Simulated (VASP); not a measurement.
Data:

```
AlTi
1.0
    2.82335     0.00000     0.00000
    0.00000     2.82335     0.00000
    0.00000     0.00000     4.05982
Ti Al
1 1
Direct
  0.00000   0.00000   0.00000
  0.50000   0.50000   0.48768
```

These are PBE GGA, VASP's PBE PAW potentials (set 64) (plane waves; VASP) values and carry that method's errors. Numerical set-up: 480 eV cut-off, 12×12×8 Γ-centred mesh, first-order Methfessel-Paxton smearing of 0.10 eV, potentials Ti_sv Al.

### Question
Which forces act on the atoms, in eV/Å?

### Answer

```csv
atom,Fx,Fy,Fz
Ti1,0.000,0.000,-0.300
Al2,0.000,0.000,0.300
```

### Question
Give the stress tensor in GPa (positive for a compressed cell).

### Answer

```
0.37  0.00  0.00
0.00  0.37  0.00
0.00  0.00  0.38
```
The pressure is its mean diagonal, 0.38 GPa.

The compound is TiAl in the L1_0 structure. This cell was strained or had an atom moved on purpose. The electron count is odd and the run is not spin-polarised, which forces a metal.
